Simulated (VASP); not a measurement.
Calculation: PBEsol GGA, VASP's PBE PAW potentials (set 64) (plane waves; VASP 6.6.1).

A VASP calculation is set up with these files.

**KPOINTS**
```
Automatic mesh
0
Gamma
3 3 3
0 0 0
```

INCAR:
```
SYSTEM = CsPbBr3
PREC = Accurate
ENCUT = 300
EDIFF = 1E-6
NELM = 100
ALGO = Normal
LREAL = .FALSE.
LASPH = .TRUE.
ISMEAR = -1
SIGMA = 0.01
GGA = PS
LMAXMIX = 4
LWAVE = .FALSE.
LCHARG = .FALSE.
ISIF = 2
```

POSCAR:
```
CsPbBr3
1
    5.7526000000     0.0000000000     0.0000000000
    0.0000000000     5.7526000000     0.0000000000
    0.0000000000     0.0000000000     5.7526000000
Cs Pb Br
1 1 3
Direct
  0.0000000000   0.0000000000   0.0000000000
  0.5000000000   0.5000000000   0.5000000000
  0.5000000000   0.0000000000   0.5000000000
  0.0000000000   0.5000000000   0.5000000000
  0.5000000000   0.5000000000   0.0000000000
```

POTCAR, in this order: Cs_sv Pb_d Br (PBE.64 set). Program: vasp_std.

The resulting files:

### OUTCAR
```
 ion  position               nearest neighbor table
   1  0.000  0.000  0.000-
   2  0.500  0.500  0.500-   3 2.88   4 2.88   5 2.88   5 2.88   3 2.88   4 2.88
   3  0.500  0.000  0.500-   2 2.88   2 2.88
   4  0.000  0.500  0.500-   2 2.88   2 2.88
   5  0.500  0.500  0.000-   2 2.88   2 2.88
  LATTYP: Found a simple cubic cell.
 ALAT       =     5.7526000000
 Subroutine PRICEL returns:
 Original cell was already a primitive cell.
 Subroutine GETGRP returns: Found 48 space group operations
The static configuration has the point symmetry O_h .
The dynamic configuration has the point symmetry O_h .
 Subroutine INISYM returns: Found 48 space group operations
 Subroutine IBZKPT returns following result:
 Found      4 irreducible k-points:

 Following reciprocal coordinates:
            Coordinates               Weight
  0.000000  0.000000  0.000000      1.000000
  0.333333  0.000000  0.000000      6.000000
  0.333333  0.333333  0.000000     12.000000
  0.333333  0.333333  0.333333      8.000000
   k-points           NKPTS =      4   k-points in BZ     NKDIM =      4   number of bands    NBANDS=     26
   number of dos      NEDOS =    301   number of ions     NIONS =      5
   total plane-waves  NPLWV =  32768
   dimension x,y,z NGX =    32 NGY =   32 NGZ =   32
   dimension x,y,z NGXF=    64 NGYF=   64 NGZF=   64
   ions per type =               1   1   3
   PREC   = accura    normal or accurate (medium, high low for compatibility)
   ISTART =      0    job   : 0-new  1-cont  2-samecut
   ICHARG =      2    charge: 1-file 2-atom 10-const
   ISPIN  =      1    spin polarized calculation?
   LNONCOLLINEAR =      F non collinear calculations
   LSORBIT =      F    spin-orbit coupling
   INIWAV =      1    electr: 0-lowe 1-rand  2-diag
   ENCUT  =  300.0 eV  22.05 Ry    4.70 a.u.   8.12  8.12  8.12*2*pi/ulx,y,z
   NELM   =    100;   NELMIN=  2; NELMDL= -5     # of ELM steps
   EDIFF  = 0.1E-05   stopping-criterion for ELM
   LREAL  =      F    real-space projection
   NLSPLINE    = F    spline interpolate recip. space projectors
   LMAXMIX     =    4 max onsite mixed and CHGCAR
   VOSKOWN=      0    Vosko Wilk Nusair interpolation
   EDIFFG = 0.1E-04   stopping-criterion for IOM
   NSW    =      0    number of steps for IOM
   NBLOCK =      1;   KBLOCK =      1    inner block; outer block
   IBRION =     -1    ionic relax: 0-MD 1-quasi-New 2-CG
   NFREE  =      0    steps in history (QN), initial steepest desc. (CG)
   ISIF   =      2    stress and relaxation
   ISYM   =      2    0-nonsym 1-usesym 2-fastsym
   TEIN   =    0.0    initial temperature
   TEBEG  =    0.0;   TEEND  =   0.0 temperature during run
   SMASS  =  -3.00    Nose mass-parameter (am)
   PSTRESS=    0.0 pullay stress
   NELECT =      44.0000    total number of electrons
   EFERMI =   0.00;   METHOD = LEGACY
   ISMEAR =    -1;   SIGMA  =   0.01  broadening in eV -4-tet -1-fermi 0-gaus
   IALGO  =     38    algorithm
   LDIAG  =      T    sub-space diagonalisation (order eigenvalues)
   IMIX   =      4    mixing-type and parameters
     AMIX     =   0.40;   BMIX     =  1.00
     AMIX_MAG =   1.60;   BMIX_MAG =  1.00
     AMIN     =   0.10
   GGA     = PS    functional components
   VOSKOWN =     0    Vosko Wilk Nusair interpolation
   LHFCALC =     F    Hartree Fock is set to
   LHFONE  =     F    Hartree Fock one center treatment
   AEXX    =    0.0000 exact exchange contribution
   IVDW    =     0    specifies the selected vdW correction
   LEPSILON=     F    determine dielectric tensor
   LRPA    =     F    only Hartree local field effects (RPA)
  energy-cutoff  :      300.00
  volume of cell :      190.37
      direct lattice vectors                 reciprocal lattice vectors
     5.752600000  0.000000000  0.000000000     0.173834440  0.000000000  0.000000000
...
```

OSZICAR:
```
       N       E                     dE             d eps       ncg     rms          rms(c)
DAV:   1     0.320308441895E+03    0.32031E+03   -0.14396E+04   216   0.101E+03
DAV:   2     0.145151543904E+02   -0.30579E+03   -0.29865E+03   258   0.283E+02
DAV:   3    -0.161762523277E+02   -0.30691E+02   -0.30623E+02   232   0.101E+02
DAV:   4    -0.172856897886E+02   -0.11094E+01   -0.11072E+01   280   0.257E+01
DAV:   5    -0.173109796844E+02   -0.25290E-01   -0.25285E-01   256   0.279E+00    0.531E+00
DAV:   6    -0.169367245744E+02    0.37426E+00   -0.75766E-01   324   0.936E+00    0.316E+00
DAV:   7    -0.169077555334E+02    0.28969E-01   -0.40826E-01   310   0.408E+00    0.902E-01
DAV:   8    -0.169107939148E+02   -0.30384E-02   -0.52281E-02   290   0.202E+00    0.195E-01
DAV:   9    -0.169112989814E+02   -0.50507E-03   -0.76510E-03   294   0.729E-01    0.104E-01
DAV:  10    -0.169113994275E+02   -0.10045E-03   -0.62147E-04   280   0.188E-01    0.279E-02
DAV:  11    -0.169114578106E+02   -0.58383E-04   -0.16319E-04   272   0.964E-02    0.183E-02
DAV:  12    -0.169114594197E+02   -0.16091E-05   -0.11806E-05   322   0.238E-02    0.635E-03
DAV:  13    -0.169114591405E+02    0.27920E-06   -0.14641E-06   144   0.135E-02
   1 F= -.16911459E+02 E0= -.16911459E+02  d E =-.952479E-14
```

OUTCAR:
```
------------------------ aborting loop because EDIFF is reached ----------------------------------------
  FORCE on cell =-STRESS in cart. coord.  units (eV):
  Direction    XX          YY          ZZ          XY          YZ          ZX
  --------------------------------------------------------------------------------------
  Total        1.2050560      1.2050560      1.2050560     -0.0000000      0.0000000     -0.0000000
  in kB       10.1420388     10.1420388     10.1420388     -0.0000000      0.0000000     -0.0000000
  external PRESSURE =      10.1420388 kB  Pullay stress =       0.0000000 kB
  volume of cell :      190.37
      direct lattice vectors                 reciprocal lattice vectors
     5.752600000  0.000000000  0.000000000     0.173834440  0.000000000  0.000000000
     0.000000000  5.752600000  0.000000000     0.000000000  0.173834440  0.000000000
     0.000000000  0.000000000  5.752600000     0.000000000  0.000000000  0.173834440
 POSITION                                       TOTAL-FORCE (eV/Angst)
 -----------------------------------------------------------------------------------
      0.00000      0.00000      0.00000         0.000000      0.000000      0.000000
      2.87630      2.87630      2.87630         0.000000      0.000000      0.000000
      2.87630      0.00000      2.87630         0.000000      0.000000      0.000000
      0.00000      2.87630      2.87630         0.000000      0.000000      0.000000
      2.87630      2.87630      0.00000         0.000000      0.000000      0.000000
 -----------------------------------------------------------------------------------
    total drift:                                0.000000     -0.000000     -0.000000
  FREE ENERGIE OF THE ION-ELECTRON SYSTEM (eV)
  ---------------------------------------------------
  free  energy   TOTEN  =       -16.9114591405 eV

  energy  without entropy=      -16.9114591405  energy(sigma->0) =      -16.91145914
```
(Selected blocks of OUTCAR.)

At this cut-off the stress carries a Pulay error, which pulls relaxed volumes low.

The structure is CsPbBr3 as an ideal cubic perovskite, typed in by hand. The cell was not relaxed at this level: its lattice constant is 0.98 times a typed 5.87 Å, which makes the volume 5.9 % smaller than that of the unscaled cell.
